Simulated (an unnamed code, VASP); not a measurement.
# One calculation of AgB2, two programs

```xyz
3
Lattice="2.9620 0.0000 0.0000 -1.4810 2.5652 0.0000 0.0000 0.0000 3.3221" Properties=species:S:1:pos:R:3 pbc="T T T"
Ag    0.0000    0.0000    2.5941
B     0.0000    1.7101    2.0250
B     1.4810    0.8551    2.0250
```

Alike in both runs: task relaxation of cell and atoms; functional PBE; k mesh 6 × 6 × 6; occupations gaussian, width 0.1 eV; no spin polarisation.

|  | VASP | unnamed code |
| --- | --- | --- |
| version | VASP 6.6.1 | unnamed code |
| potentials or method | VASP PAW PBE potentials, release 64 (Ag, B) | scalar-relativistic, plane waves, PAW |
| plane-wave cutoff (eV) | 600 | 420 |
| valence electrons in the cell | 17 | 25 |

The unnamed code gave:

```
gap on the k mesh at the Fermi level, each at its own relaxed structure (eV) : none
relaxed volume (Å³/atom)                                                     : 10.71
relaxed cell length with the largest relative difference (Å)                 : 3.023
energy change over the relaxation (meV/atom)                                 : -3549
```

Q: What did VASP give for the same quantities?

A: gap on the k mesh at the Fermi level, each at its own relaxed structure (eV): none; relaxed volume (Å³/atom): 10.67; relaxed cell length with the largest relative difference (Å): 3.019; energy change over the relaxation (meV/atom): -3554.

A gap of «none» marks a metal or a gap that the smearing closes. The two sets of potentials don't hold the same shells in valence.

Caveats: the k mesh is coarse (spacing up to 0.41 Å⁻¹), so the values aren't converged; the volume moved by over 15 % (VASP).

How long it took:

- unnamed code: 17 s of wall time on 1 thread of an Arm Neoverse V2, started by `dft run input.yaml --threads 1 --pin off --max-ram 2560MiB --backend cpu --events-out ev --progress --plain --runs-dir out`.

Each run was timed once on a shared host, so it is rough. The unnamed code's time covers its whole relaxation, of 13 steps. The unnamed code was a development build.
